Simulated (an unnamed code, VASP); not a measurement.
# Si2Pb: VASP beside the unnamed code, part 2 of 2

Aim: how closely do two programs agree when they are given the same cell, functional and k mesh? The cell is generated by rule, not measured, and may not be a known phase. The cell is taken from a series of runs on this material, whose earlier steps may have relaxed, scaled, displaced or heated it; both programs get it as it stands.

VASP 6.6.1 and the unnamed code.

So far: Starting point; the unnamed code: zone-centre phonons, PBEsol.

## 3. VASP: zone-centre phonons, PBEsol

Level of this step: PBEsol; plane waves and PAW (Pb_d, Si); invented cell (VASP).

The same cell, functional, mesh and smearing now go to VASP, with its own data sets.

Lines of VASP's logs that name or quote its potential files are left out.

INCAR

```
SYSTEM = Si2Pb
PREC = Accurate
ENCUT = 500
EDIFF = 1E-08
NELM = 120
ISMEAR = 1
SIGMA = 0.2
LREAL = .FALSE.
ALGO = Normal
GGA = PS
NBANDS = 17
LORBIT = 11
LWAVE = .FALSE.
LCHARG = .FALSE.
ISIF = 2
IBRION = 8
LASPH = .TRUE.
GGA_COMPAT = .FALSE.
KPAR = 2
```

POSCAR

```
Si2Pb
1.0
    1.8667691445      1.0777776761      5.6061059359
   -1.8667691445      1.0777776761      5.6061059359
    0.0000000000     -2.1555613282      5.6061047870
Pb Si
1 2
Direct
    0.0000000000      0.0000000000      0.0000000000
    0.8047604665      0.8047604665      0.8047604665
    0.1952395335      0.1952395335      0.1952395335
```

KPOINTS

```
Automatic mesh
0
Gamma
15 15 15
0 0 0
```

The projector-augmented-wave data sets are Pb_d and Si (PBE family, release 64).

Launch:

```console
> mpirun -np 2 vasp_std
```

Numbers of over 12 decimals in the logs are rounded to 6 here.

The log of the run:

```text
[banner, memory and clock lines left out]
running    2 mpi-ranks, on    1 nodes
 distrk:  each k-point on    1 cores,    2 groups
 distr:  one band on    1 cores,    1 groups

 POSCAR found type information on POSCAR PbSi
 POSCAR found :  2 types and       3 ions
|                                                                             |
|               ----> ADVICE to this user running VASP <----                  |
|                                                                             |
|     You enforced a specific xc type in the INCAR file but a different       |
|     [... a line on the potential file left out ...]
|     I HOPE YOU KNOW WHAT YOU ARE DOING!                                     |
|                                                                             |

 LDA part: xc-table for (Slater+PW92), standard interpolation
 POSCAR, INCAR and KPOINTS ok, starting setup
 FFT: planning ... GRIDC
 FFT: planning ... GRID_SOFT
 FFT: planning ... GRID
 WAVECAR not read
 entering main loop
       N       E                     dE             d eps       ncg     rms          rms(c)
DAV:   1     0.144366146659E+03    0.14437E+03   -0.98768E+03 11720   0.123E+03
DAV:   2    -0.613813253538E+01   -0.15050E+03   -0.14654E+03 12492   0.303E+02
DAV:   3    -0.150804563351E+02   -0.89423E+01   -0.88283E+01 15887   0.792E+01
DAV:   4    -0.152691580869E+02   -0.18870E+00   -0.18834E+00 14559   0.125E+01
DAV:   5    -0.152760940928E+02   -0.69360E-02   -0.69352E-02 16584   0.228E+00    0.460E+00
DAV:   6    -0.148708107709E+02    0.40528E+00   -0.93531E-01 15751   0.673E+00    0.256E+00
DAV:   7    -0.148210342750E+02    0.49776E-01   -0.32144E-01 15093   0.284E+00    0.797E-01
DAV:   8    -0.148191473000E+02    0.18870E-02   -0.48925E-02 14366   0.159E+00    0.236E-01
DAV:   9    -0.148189691775E+02    0.17812E-03   -0.39071E-03 15627   0.426E-01    0.129E-01
DAV:  10    -0.148189443661E+02    0.24811E-04   -0.33218E-04 12713   0.112E-01    0.594E-02
DAV:  11    -0.148189470869E+02   -0.27208E-05   -0.29106E-04 14899   0.127E-01    0.252E-02
DAV:  12    -0.148189326876E+02    0.14399E-04   -0.75170E-05 13609   0.506E-02    0.154E-02
DAV:  13    -0.148189331054E+02   -0.41781E-06   -0.75949E-06 15585   0.147E-02    0.682E-03
DAV:  14    -0.148189329382E+02    0.16728E-06   -0.61752E-07 12750   0.537E-03    0.328E-03
DAV:  15    -0.148189329361E+02    0.20320E-08   -0.58294E-08 15990   0.200E-03
   1 F= -.14818933E+02 E0= -.14818806E+02  d E =-.381225E-03
 Linear response reoptimize wavefunctions to high precision
DAV:   1    -0.148189329471E+02   -0.10953E-07   -0.73874E-09 13639   0.763E-04
DAV:   2    -0.148189329471E+02   -0.51841E-10   -0.50534E-10  6407   0.126E-04
 Linear response DOF=           4
 Linear response progress:
  Degree of freedom:   1/  4
       N       E                     dE             d eps       ncg     rms          rms(c)
RMM:   1    -0.324978741034E+00   -0.32498E+00   -0.20487E-01 42215   0.492E+00
RMM:   2    -0.327248376397E+00   -0.22696E-02   -0.10654E-02 47964   0.911E-01    0.216E-02
RMM:   3    -0.327291833182E+00   -0.43457E-04   -0.13366E-03 57150   0.280E-01    0.130E-02
RMM:   4    -0.327036277503E+00    0.25556E-03   -0.10726E-04 52818   0.915E-02    0.392E-03
RMM:   5    -0.327028302405E+00    0.79751E-05   -0.15501E-05 56438   0.328E-02    0.243E-03
RMM:   6    -0.327018440296E+00    0.98621E-05   -0.30035E-06 54954   0.141E-02    0.511E-04
RMM:   7    -0.327023456194E+00   -0.50159E-05   -0.42940E-07 56294   0.518E-03    0.216E-04
RMM:   8    -0.327022272226E+00    0.11840E-05   -0.98911E-08 55369   0.231E-03    0.318E-05
RMM:   9    -0.327021541137E+00    0.73109E-06   -0.38101E-08 56475   0.101E-03    0.188E-05
RMM:  10    -0.327021528828E+00    0.12309E-07   -0.96053E-09 57460   0.495E-04    0.108E-05
RMM:  11    -0.327021636143E+00   -0.10732E-06   -0.55016E-09 57997   0.249E-04    0.505E-06
RMM:  12    -0.327021597557E+00    0.38586E-07   -0.43844E-09 58393   0.142E-04    0.240E-06
RMM:  13    -0.327021586093E+00    0.11464E-07    0.45738E-10 56349   0.851E-05    0.633E-07
RMM:  14    -0.327021594673E+00   -0.85797E-08   -0.33336E-09 51436   0.560E-05    0.558E-07
 first order change of Fermi-energy  -0.15825E-05
 force on displaced ion       1 direction 1 :  -0.385  -0.000   0.000
 Linear response progress:
  Degree of freedom:   2/  4
       N       E                     dE             d eps       ncg     rms          rms(c)
RMM:   1    -0.351579539996E+00   -0.35158E+00   -0.19957E-01 15709   0.502E+00
RMM:   2    -0.352616721342E+00   -0.10372E-02   -0.78979E-03 18590   0.807E-01    0.394E-02
RMM:   3    -0.352597242889E+00    0.19478E-04   -0.10643E-03 21617   0.275E-01    0.191E-02
RMM:   4    -0.352380346929E+00    0.21690E-03   -0.12369E-04 20551   0.983E-02    0.538E-03
RMM:   5    -0.352314773088E+00    0.65574E-04   -0.20154E-05 21272   0.383E-02    0.167E-03
RMM:   6    -0.352306014628E+00    0.87585E-05   -0.35047E-06 20477   0.147E-02    0.113E-03
RMM:   7    -0.352300076274E+00    0.59384E-05   -0.58613E-07 21207   0.609E-03    0.304E-04
RMM:   8    -0.352298244140E+00    0.18321E-05   -0.11771E-07 21432   0.259E-03    0.135E-04
RMM:   9    -0.352297951400E+00    0.29274E-06   -0.33792E-08 21837   0.117E-03    0.197E-05
RMM:  10    -0.352298044697E+00   -0.93298E-07   -0.11612E-08 22001   0.578E-04    0.964E-06
RMM:  11    -0.352298056788E+00   -0.12091E-07   -0.55375E-09 21609   0.272E-04    0.392E-06
RMM:  12    -0.352298101851E+00   -0.45063E-07    0.17136E-09 22518   0.143E-04    0.160E-06
RMM:  13    -0.352298110568E+00   -0.87174E-08   -0.12287E-09 21480   0.790E-05    0.656E-07
 first order change of Fermi-energy  -0.10153E-03
 force on displaced ion       1 direction 3 :   0.000   0.000  -2.252
 Linear response progress:
  Degree of freedom:   3/  4
       N       E                     dE             d eps       ncg     rms          rms(c)
RMM:   1    -0.196024462484E-01   -0.19602E-01    0.10783E-02128509   0.682E-01
RMM:   2    -0.172299035636E-01    0.23725E-02   -0.99264E-04 95413   0.246E-01    0.872E-02
RMM:   3    -0.173093011509E-01   -0.79398E-04   -0.23462E-04103887   0.112E-01    0.482E-02
RMM:   4    -0.174860733565E-01   -0.17677E-03   -0.81851E-05 99230   0.507E-02    0.586E-03
RMM:   5    -0.174747159062E-01    0.11357E-04   -0.97822E-06108516   0.242E-02    0.305E-03
RMM:   6    -0.174591862889E-01    0.15530E-04   -0.20006E-06102933   0.857E-03    0.771E-04
RMM:   7    -0.174648777312E-01   -0.56914E-05   -0.27700E-07106456   0.389E-03    0.500E-04
RMM:   8    -0.174638629345E-01    0.10148E-05   -0.42063E-08105938   0.131E-03    0.829E-05
RMM:   9    -0.174631346186E-01    0.72832E-06   -0.11653E-08112188   0.551E-04    0.328E-05
RMM:  10    -0.174632012179E-01   -0.66599E-07   -0.85584E-10108193   0.212E-04    0.873E-06
RMM:  11    -0.174632334710E-01   -0.32253E-07   -0.19220E-09109588   0.848E-05    0.332E-06
RMM:  12    -0.174632287411E-01    0.47299E-08   -0.14284E-09 93916   0.388E-05    0.511E-07
 first order change of Fermi-energy  -0.45676E-05
 force on displaced ion       2 direction 1 : -10.609   0.001   0.000
 Linear response progress:
  Degree of freedom:   4/  4
       N       E                     dE             d eps       ncg     rms          rms(c)
RMM:   1    -0.256998060811E-01   -0.25700E-01    0.23944E-02 25789   0.933E-01
RMM:   2    -0.232872269017E-01    0.24126E-02   -0.10380E-03 20684   0.284E-01    0.734E-02
RMM:   3    -0.233681614665E-01   -0.80935E-04   -0.57271E-04 20542   0.153E-01    0.441E-02
RMM:   4    -0.234088725058E-01   -0.40711E-04   -0.74321E-05 21494   0.599E-02    0.195E-02
RMM:   5    -0.234325015125E-01   -0.23629E-04   -0.14460E-05 21625   0.315E-02    0.298E-03
RMM:   6    -0.234352624815E-01   -0.27610E-05   -0.15756E-06 20952   0.102E-02    0.171E-03
RMM:   7    -0.234332478586E-01    0.20146E-05   -0.30802E-07 20122   0.464E-03    0.311E-04
RMM:   8    -0.234336864511E-01   -0.43859E-06   -0.82413E-08 22187   0.198E-03    0.184E-04
RMM:   9    -0.234338153394E-01   -0.12889E-06   -0.71274E-09 21486   0.750E-04    0.674E-05
RMM:  10    -0.234337705745E-01    0.44765E-07   -0.38803E-09 20683   0.332E-04    0.178E-05
RMM:  11    -0.234337687596E-01    0.18149E-08    0.61495E-10 22830   0.136E-04    0.480E-06
 first order change of Fermi-energy   0.89854E+00
 force on displaced ion       2 direction 3 :   0.000   0.000  -5.959
 Linear response finished
```

Parts of OUTCAR (step 3):

```text
ion  position               nearest neighbor table
   1  0.000  0.000  0.000-   2 3.17   2 3.17   3 3.17   3 3.17   2 3.17   3 3.17   3 3.28   2 3.28

  LATTYP: Found a trigonal (rhomboedric) cell.
 ALAT       =     6.0062347209
 COS(alpha) =     0.8068002220

 Subroutine GETGRP returns: Found 12 space group operations
 (whereof 12 operations were pure point group operations)

The static configuration has the point symmetry D_3d.

 Found    344 irreducible k-points:

   k-points           NKPTS =    344   k-points in BZ     NKDIM =    344   number of bands    NBANDS=     17

   dimension x,y,z NGX =    48 NGY =   48 NGZ =   48
   dimension x,y,z NGXF=    96 NGYF=   96 NGZF=   96

   ENCUT  =  500.0 eV  36.75 Ry    6.06 a.u.  10.95 10.95 10.95*2*pi/ulx,y,z

   NELECT =      22.0000    total number of electrons

 k-points in reciprocal lattice and weights: Automatic mesh
   0.00000000  0.00000000  0.00000000       0.000
   0.06666667 -0.00000000  0.00000000       0.002
   0.13333333 -0.00000000  0.00000000       0.002
   0.20000000 -0.00000000  0.00000000       0.002
   0.26666667 -0.00000000  0.00000000       0.002
   0.33333333 -0.00000000  0.00000000       0.002
   0.40000000 -0.00000000  0.00000000       0.002
   0.46666667  0.00000000  0.00000000       0.002
   0.06666667  0.06666667  0.00000000       0.002
[...]
0.46666667  0.46666667  0.46666667       0.001
  -0.46666667  0.46666667  0.46666667       0.002

 average (electrostatic) potential at core
       1 -90.3148       2 -82.2288       3 -82.2288

  Total        0.0255121      0.0255121     -0.0152273      0.0000000      0.0000000      0.0000000
  in kB        0.6039805      0.6039805     -0.3604957      0.0000000      0.0000003      0.0000000
  external PRESSURE =       0.2824884 kB  Pullay stress =       0.0000000 kB

  energy-cutoff  :      500.00
  volume of cell :       67.68
      direct lattice vectors                 reciprocal lattice vectors
     1.866769145  1.077777676  5.606105936     0.267842439  0.154638883  0.059459038
    -1.866769145  1.077777676  5.606105936    -0.267842439  0.154638883  0.059459038
     0.000000000 -2.155561328  5.606104787     0.000000000 -0.309277829  0.059458873

 POSITION                                       TOTAL-FORCE (eV/Angst)
 -----------------------------------------------------------------------------------
      0.00000      0.00000      0.00000         0.000000      0.000000      0.000000
      0.00000     -0.00000     13.53472        -0.000000      0.000000     -0.003577
      0.00000     -0.00000      3.28360        -0.000000     -0.000000      0.003577
 -----------------------------------------------------------------------------------
    total drift:                                0.000000      0.000000      0.000000

 Eigenvectors and eigenvalues of the dynamical matrix
 ----------------------------------------------------

   1 f  =   13.526337 THz    84.988483 2PiTHz  451.190044 cm-1    55.940411 meV
             X         Y         Z           dx          dy          dz
      0.000000  0.000000  0.000000    -0.000000    0.000000    0.000000
      0.000000 -0.000005 13.534716    -0.000000    0.707107    0.000000
      0.000000 -0.000001  3.283600     0.000000   -0.707107   -0.000000

   2 f  =   13.526337 THz    84.988483 2PiTHz  451.190043 cm-1    55.940411 meV
             X         Y         Z           dx          dy          dz
      0.000000  0.000000  0.000000     0.000000   -0.000000    0.000000
      0.000000 -0.000005 13.534716     0.707107    0.000000    0.000000
      0.000000 -0.000001  3.283600    -0.707107   -0.000000   -0.000000

   3 f  =    9.690013 THz    60.884147 2PiTHz  323.224042 cm-1    40.074656 meV
             X         Y         Z           dx          dy          dz
      0.000000  0.000000  0.000000    -0.000000   -0.000000    0.000000
      0.000000 -0.000005 13.534716     0.000000    0.000000   -0.707107
      0.000000 -0.000001  3.283600    -0.000000   -0.000000    0.707107

   4 f  =    3.531852 THz    22.191281 2PiTHz  117.809905 cm-1    14.606560 meV
             X         Y         Z           dx          dy          dz
      0.000000  0.000000  0.000000    -0.000000   -0.000000    0.461454
      0.000000 -0.000005 13.534716     0.000000    0.000000   -0.627320
      0.000000 -0.000001  3.283600     0.000000    0.000000   -0.627320

   5 f  =    1.463178 THz     9.193415 2PiTHz   48.806348 cm-1     6.051213 meV
             X         Y         Z           dx          dy          dz
      0.000000  0.000000  0.000000     0.000037   -0.460425   -0.000000
      0.000000 -0.000005 13.534716    -0.000050    0.627698    0.000000
      0.000000 -0.000001  3.283600    -0.000050    0.627698    0.000000

   6 f  =    1.463178 THz     9.193415 2PiTHz   48.806348 cm-1     6.051213 meV
             X         Y         Z           dx          dy          dz
      0.000000  0.000000  0.000000     0.460425    0.000037    0.000000
      0.000000 -0.000005 13.534716    -0.627698   -0.000050   -0.000000
      0.000000 -0.000001  3.283600    -0.627698   -0.000050   -0.000000

   7 f/i=    0.001441 THz     0.009057 2PiTHz    0.048081 cm-1     0.005961 meV
             X         Y         Z           dx          dy          dz
      0.000000  0.000000  0.000000    -0.000000    0.000000   -0.887164
      0.000000 -0.000005 13.534716    -0.000000    0.000000   -0.326297
      0.000000 -0.000001  3.283600    -0.000000    0.000000   -0.326297

   8 f/i=    0.002294 THz     0.014412 2PiTHz    0.076512 cm-1     0.009486 meV
             X         Y         Z           dx          dy          dz
      0.000000  0.000000  0.000000     0.078683    0.884205    0.000000
      0.000000 -0.000005 13.534716     0.028857    0.324288    0.000000
      0.000000 -0.000001  3.283600     0.028857    0.324288    0.000000

   9 f/i=    0.002294 THz     0.014412 2PiTHz    0.076512 cm-1     0.009486 meV
             X         Y         Z           dx          dy          dz
      0.000000  0.000000  0.000000    -0.884205    0.078683    0.000000
      0.000000 -0.000005 13.534716    -0.324288    0.028857    0.000000
      0.000000 -0.000001  3.283600    -0.324288    0.028857    0.000000

 ELASTIC MODULI CONTR FROM IONIC RELAXATION (kBar)
 Direction    XX          YY          ZZ          XY          YZ          ZX
 --------------------------------------------------------------------------------
 XX        -162.3126     59.7414   -117.1978     -0.0000    133.1042      0.0000
 YY          59.7414   -162.3124   -117.1980      0.0000   -133.1041     -0.0000
 ZZ        -117.1978   -117.1980   -267.8212     -0.0000     -0.0001      0.0000
 XY          -0.0000      0.0000     -0.0000   -111.0272      0.0000    126.5830
 YZ         133.1042   -133.1041     -0.0001      0.0000   -159.5712     -0.0000
 ZX           0.0000     -0.0000      0.0000    126.5830     -0.0000   -144.3183
 --------------------------------------------------------------------------------
```

## 4. Side by side

Known differences besides the potentials themselves: the cutoff is 420 eV in the unnamed code and 500 eV in VASP; the unnamed code makes its cores anew for this functional, VASP keeps those of its PBE data sets. Total energies have different zeros and are not compared.

Compared:

```csv
quantity,unnamed code,VASP,difference
optical mode 1 to 2 (cm⁻¹),48.6,48.8,-0.2
optical mode 3 (cm⁻¹),118.1,117.8,+0.25 %
optical mode 4 (cm⁻¹),323.3,323.2,+0.02 %
optical mode 5 to 6 (cm⁻¹),450.7,451.2,-0.11 %
```

Modes are paired by rising frequency, not by their patterns, so a pair may set unlike modes beside each other; they are those without the splitting of longitudinal modes.

## 5. Outcome

```yaml
r_m_s_difference_of_the_optical_zone_centre_modes_each_program_s_sorted_by_frequency_zone_centre_phonons_pbesol: 0.34 cm⁻¹
```

In words: The r.m.s. difference of the optical zone-centre modes, each program's sorted by frequency is 0.34 cm⁻¹ (zone-centre phonons, PBEsol). Such differences can come from data sets, numerical settings and the points named under the comparisons, not from the functional's error against experiment.

[Lines on the potential files, build, host, timing and source positions are cut from VASP's logs without a mark.]

[Logs are printed without paths, hosts, clocks, repeated set-up lines and the standing remarks that a program may print on its own settings, such as how far it seeks lower states.]

[Hosts, paths, dates, database ids (printed as entryN), source tags and the programs' standing remarks are cut or masked in the printed files.]

[VASP runs that did not converge can be left out without a line of their own.]
